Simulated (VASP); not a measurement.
Ba2IrCl, 4 atoms in the cell. The typed cell holds 4 atoms: a = 4.531 Å, b = 4.531 Å, c = 7.855 Å, α = 73.24°, β = 90.00°, γ = 60.00°. The cell was built by a generator and needn't be a form met in nature.

| Quantity | Value |
| --- | --- |
| Program | VASP 6.6.1 |
| Task | single point |
| Functional | PBE |
| Potentials or basis | VASP PAW PBE potentials, release 64 (Ir, Cl, Ba_sv) |
| Cutoff | 520 eV |
| k mesh | 4 × 4 × 2 |
| Occupations | gaussian, width 0.1 eV |
| Spin | collinear spin, typed start |
| Starting moments | [-2.0, 0.5, 4.0, -2.0] μB |
| Dipole correction | no |
| Further INCAR settings | ALGO = Normal; EDIFF = 1e-07; NBANDS = 30 |

Potentials or basis: VASP PAW PBE potentials, release 64 (Ir, Cl, Ba_sv).

Run with:

```console
$ cat potpaw_PBE.64/Ir/POTCAR potpaw_PBE.64/Cl/POTCAR potpaw_PBE.64/Ba_sv/POTCAR > POTCAR
$ mpirun -np 1 vasp_std > vasp.out
```

Hardware: 1 thread of AMD EPYC 9R45 (Zen 5), with other jobs on the host.

Estimate the wall time of this run.

Wall time 2.1 min on 1 thread of AMD EPYC 9R45 (Zen 5), on a shared host, peak memory 0.36 GiB. Counts: scf iterations 18, k points 20.
